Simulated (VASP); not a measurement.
# BP (BP (F-43m)) (F-43m) in VASP: single point with HSE06

Aim: the single point of BP (BP (F-43m)) with HSE06.

Program: VASP 6.6.1. These are calculated values, not measurements. Logs are shortened: lines on timing, memory, paths and dates and some standing lists are left out, and cuts for length are marked.

**1. The cell of the first run**

It takes space group F-43m (No. 216, cubic). Conventional cell: a = 4.490 Å, b = 4.490 Å, c = 4.490 Å, α = 90.00°, β = 90.00°, γ = 90.00°. B (site symmetry -43m) has 4 P at 1.94 Å within 2.6 Å. Within 2.6 Å of P (site symmetry -43m) lie 4 B at 1.94 Å.

**2. Single point, HSE06**

POSCAR reads:

```
BP
1.0
    4.4903150400      0.0000000000      0.0000000000
    0.0000000000      0.0000000000     -4.4903150400
    0.0000000000      4.4903150400      0.0000000000
B P
4 4
Direct
    0.0000000000      0.0000000000      0.0000000000
    0.0000000000      0.5000000000      0.5000000000
    0.5000000000      0.0000000000      0.5000000000
    0.5000000000      0.5000000000      0.0000000000
    0.2500000000      0.2500000000      0.7500000000
    0.2500000000      0.7500000000      0.2500000000
    0.7500000000      0.2500000000      0.2500000000
    0.7500000000      0.7500000000      0.7500000000
```

INCAR.step1 reads:

```
  PREC = Accurate
  ENCUT = 520
  EDIFF = 1E-5
  ISMEAR = -1
  SIGMA = 0.01
  LREAL = False
  LASPH = True
  NELM = 60
  ALGO = Normal
  ISIF = 2
  LWAVE = True
  LCHARG = False
  NBANDS = 26
  GGA = PE
  LUSENCCL = False
```

INCAR.step2 reads:

```
  PREC = Accurate
  ENCUT = 520
  EDIFF = 1E-6
  ISMEAR = -1
  SIGMA = 0.01
  LREAL = False
  LASPH = True
  NELM = 60
  ALGO = Normal
  ISIF = 2
  LWAVE = False
  LCHARG = False
  GGA = PE
  LHFCALC = True
  HFSCREEN = 0.2079
  PRECFOCK = Fast
  NBANDS = 26
  ISTART = 1
  LUSENCCL = False
```

KPOINTS reads:

```
regular mesh
0
Gamma
  2 2 2
```

Potentials or basis: VASP PAW PBE potentials, release 64 (B, P).

Command:

```
cat potpaw_PBE.64/B/POTCAR potpaw_PBE.64/P/POTCAR > POTCAR
cp INCAR.step1 INCAR
mpirun -np 1 vasp_std > vasp.out
cp INCAR.step2 INCAR
mpirun -np 1 vasp_std > vasp.out
```

OUTCAR:

```text
PREC = Accurate
   ENCUT = 520
   EDIFF = 1E-6
   ISMEAR = -1
   LREAL = False
   LASPH = True
   NELM = 60
   ISIF = 2
   GGA = PE
   LHFCALC = True
   HFSCREEN = 0.2079
   PRECFOCK = Fast
   ISTART = 1

 ion  position               nearest neighbor table
   1  0.000  0.000  0.000-   5 1.94   6 1.94   7 1.94   8 1.94
   2  0.000  0.500  0.500-   5 1.94   6 1.94   7 1.94   8 1.94
   3  0.500  0.000  0.500-   5 1.94   6 1.94   7 1.94   8 1.94
   4  0.500  0.500  0.000-   5 1.94   6 1.94   7 1.94   8 1.94
   5  0.250  0.250  0.750-   1 1.94   2 1.94   3 1.94   4 1.94
   6  0.250  0.750  0.250-   1 1.94   2 1.94   3 1.94   4 1.94
   7  0.750  0.250  0.250-   1 1.94   2 1.94   3 1.94   4 1.94
   8  0.750  0.750  0.750-   1 1.94   2 1.94   3 1.94   4 1.94

  LATTYP: Found a simple cubic cell.
 ALAT       =     4.4903150400

  Lattice vectors:

 A1 = (   4.4903150400,   0.0000000000,   0.0000000000)
 A2 = (   0.0000000000,   0.0000000000,  -4.4903150400)
 A3 = (   0.0000000000,   4.4903150400,   0.0000000000)

Analysis of symmetry for initial positions (statically):
=====================================================================
 Subroutine PRICEL returns following result:

  LATTYP: Found a face centered cubic cell.
 ALAT       =     4.4903150400

  Lattice vectors:

 A1 = (   2.2451575200,   0.0000000000,   2.2451575200)
 A2 = (   2.2451575200,   2.2451575200,   0.0000000000)
 A3 = (   0.0000000000,   2.2451575200,   2.2451575200)

   4 primitive cells build up your supercell.

 Routine SETGRP: Setting up the symmetry group for a
 simple cubic supercell.

 Subroutine GETGRP returns: Found 24 space group operations
 (whereof 24 operations were pure point group operations)
 out of a pool of 48 trial point group operations.

The static configuration has the point symmetry T_d .

Analysis of symmetry for dynamics (positions and initial velocities):
=====================================================================
 Subroutine PRICEL returns following result:

  LATTYP: Found a face centered cubic cell.
[... 101 lines left out ...]
   NFREE  =      0    steps in history (QN), initial steepest desc. (CG)
   ISIF   =      2    stress and relaxation
   ISYM   =      3    0-nonsym 1-usesym 2-fastsym
   POTIM  = 0.5000    time-step for ionic-motion
   TEBEG  =    0.0;   TEEND  =   0.0 temperature during run
   PSTRESS=    0.0 pullay stress
   NELECT =      32.0000    total number of electrons
   NUPDOWN=      -1.0000    fix difference up-down
   EMIN   =  10.00;   EMAX   =-10.00  energy-range for DOS
   EFERMI =   0.00;   METHOD = LEGACY
   ISMEAR =    -1;   SIGMA  =   0.01  broadening in eV -4-tet -1-fermi 0-gaus
   EFERMI_NEDOS =   21; number of points for ismear=-14 and -15
   IALGO  =     38    algorithm
   IMIX   =      1    mixing-type and parameters
     AMIX     =   0.40;   BMIX     =  1.00
     AMIX_MAG =   1.60;   BMIX_MAG =  1.00
  volume/ion in A,a.u.               =      11.32        76.37
  Fermi-wavevector in a.u.,A,eV,Ry     =   1.157483  2.187326 18.228640  1.339767
  Thomas-Fermi vector in A             =   2.294094
   LORBIT       =      0    0 simple, 1 ext, 2 COOP (PROOUT), +10 PAW based schemes
   GGA     = PE    functional components
   LHFCALC =     T    Hartree Fock is set to
   PRECFOCK=fast      Normal, Fast or Accurate (Low or Medium for compatibility)
   ENCUT4O =  -1.0   cutoff for four orbital integrals eV
   NKREDX  =     1    reduce k-point grid by
   NKREDY  =     1    reduce k-point grid by
   NKREDZ  =     1    reduce k-point grid by
   AEXX    =    0.2500 exact exchange contribution
   HFSCREEN=    0.2079 screening length (either q_TF or 0.3 A-1)
   HFSCREENC=   0.2079 screening length for correlation (either q_TF or 0.3 A-1)
   ENCUTFOCK=  -1.0 apply spherical cutoff to Coloumb kernel
   IVDW    =     0    specifies the selected vdW correction
   LEPSILON=     F    determine dielectric tensor
   LRPA    =     F    only Hartree local field effects (RPA)
 non-spin polarized calculation
  energy-cutoff  :      520.00
  volume of cell :       90.54
 maximum number of plane-waves:      2469
 NGX is ok and might be reduce to    36
  NGX = 18; NGY = 18; NGZ = 18

 number of electron      31.9999998 magnetization

 Free energy of the ion-electron system (eV)
  ---------------------------------------------------
  ext. energy  EPLUGINS =         0.00000000
  ---------------------------------------------------
  free energy    TOTEN  =       -58.60443278 eV

  energy without entropy =      -58.60443278  energy(sigma->0) =      -58.60443278

 E-fermi :   7.6336     XC(G=0):  -9.0974

 val. band max:        7.3708829166   @ k =   0.0000   0.0000   0.0000
 cond. band min:       9.4300333612   @ k =   0.0000   0.0000   0.0000
 fundamental gap:      2.0591504446
 Fermi energy:         7.6336110496

 k-point     1 :       0.0000    0.0000    0.0000
  band No.  band energies     occupation
      1      -9.9805      2.00000
      2      -4.4061      2.00000
      3      -4.4061      2.00000
      4      -4.4061      2.00000
      5      -2.3257      2.00000
      6      -2.3257      2.00000
[... 105 lines left out ...]
     25      13.1663      0.00000
     26      13.1663      0.00000

------------------------ aborting loop because EDIFF is reached ----------------------------------------

  FORCE on cell =-STRESS in cart. coord.  units (eV):
  Direction    XX          YY          ZZ          XY          YZ          ZX
  --------------------------------------------------------------------------------------
  -------------------------------------------------------------------------------------
  Total        2.8457726      2.8457726      2.8457726     -0.0000000      0.0000000     -0.0000000
  in kB       50.3593760     50.3593760     50.3593760     -0.0000000      0.0000000     -0.0000000
  external PRESSURE =      50.3593760 kB  Pullay stress =       0.0000000 kB

 VOLUME and BASIS-vectors are now :
 -----------------------------------------------------------------------------
  energy-cutoff  :      520.00
  volume of cell :       90.54
      direct lattice vectors                 reciprocal lattice vectors
     4.490315040  0.000000000  0.000000000     0.222701523 -0.000000000  0.000000000
     0.000000000  0.000000000 -4.490315040     0.000000000  0.000000000 -0.222701523
     0.000000000  4.490315040  0.000000000    -0.000000000  0.222701523  0.000000000

 POSITION                                       TOTAL-FORCE (eV/Angst)
 -----------------------------------------------------------------------------------
      0.00000      0.00000      0.00000        -0.000000     -0.000000      0.000000
      0.00000      2.24516     -2.24516        -0.000000     -0.000000     -0.000000
      2.24516      2.24516      0.00000         0.000000     -0.000000      0.000000
      2.24516      0.00000     -2.24516         0.000000     -0.000000     -0.000000
      1.12258      3.36774     -1.12258         0.000000      0.000000      0.000000
      1.12258      1.12258     -3.36774        -0.000000      0.000000     -0.000000
      3.36774      1.12258     -1.12258        -0.000000     -0.000000      0.000000
      3.36774      3.36774     -3.36774         0.000000      0.000000     -0.000000
 -----------------------------------------------------------------------------------
    total drift:                                0.000006      0.000008      0.000002

  FREE ENERGIE OF THE ION-ELECTRON SYSTEM (eV)
  ---------------------------------------------------
  free  energy   TOTEN  =       -58.6044327813 eV

  energy  without entropy=      -58.6044327813  energy(sigma->0) =      -58.60443278
```

OUTCAR.step1:

```text
PREC = Accurate
   ENCUT = 520
   EDIFF = 1E-5
   ISMEAR = -1
   LREAL = False
   LASPH = True
[... 345 lines left out ...]
      1.12258      1.12258     -3.36774        -0.000000     -0.000000     -0.000000
      3.36774      1.12258     -1.12258         0.000000      0.000000      0.000000
      3.36774      3.36774     -3.36774         0.000000      0.000000      0.000000
 -----------------------------------------------------------------------------------
    total drift:                                0.000000      0.000000      0.000000

  FREE ENERGIE OF THE ION-ELECTRON SYSTEM (eV)
  ---------------------------------------------------
  free  energy   TOTEN  =       -50.7751958531 eV

  energy  without entropy=      -50.7751958531  energy(sigma->0) =      -50.77519585
```

OSZICAR.step1:

```text
N       E                     dE             d eps       ncg     rms          rms(c)
DAV:   1     0.819178145152E+02    0.81918E+02   -0.14224E+04   208   0.111E+03
DAV:   2    -0.487556313287E+02   -0.13067E+03   -0.12157E+03   286   0.192E+02
DAV:   3    -0.540453289638E+02   -0.52897E+01   -0.52355E+01   252   0.351E+01
DAV:   4    -0.541005521351E+02   -0.55223E-01   -0.55143E-01   266   0.415E+00
DAV:   5    -0.541012633115E+02   -0.71118E-03   -0.71100E-03   250   0.468E-01    0.152E+01
DAV:   6    -0.512458165966E+02    0.28554E+01   -0.43936E+00   232   0.934E+00    0.833E+00
DAV:   7    -0.508067999041E+02    0.43902E+00   -0.10837E+00   258   0.457E+00    0.256E+00
DAV:   8    -0.507727022167E+02    0.34098E-01   -0.11795E-01   244   0.164E+00    0.454E-01
DAV:   9    -0.507741938958E+02   -0.14917E-02   -0.46767E-03   252   0.348E-01    0.243E-01
DAV:  10    -0.507750563323E+02   -0.86244E-03   -0.93498E-04   228   0.155E-01    0.490E-02
DAV:  11    -0.507751934003E+02   -0.13707E-03   -0.18453E-04   256   0.694E-02    0.741E-02
DAV:  12    -0.507751958531E+02   -0.24528E-05   -0.29035E-05   210   0.240E-02
   1 F= -.50775196E+02 E0= -.50775196E+02  d E =-.262166E-13
```

It took 1.9 min on 1 × NVIDIA H100 80GB with 1 thread of Intel Xeon Platinum 8481C at 2.70GHz (Sapphire Rapids), shared host; peak memory 1.2 GiB.

What came out:

```
Free energy            : -58.6044 eV
Pressure               : 5.0 GPa
Band gap on the k mesh : 2.06 eV
```

Caveat: the k points lie up to 0.70 Å⁻¹ apart; the PAW data sets were made with another functional, which shifts forces and pressure a little.
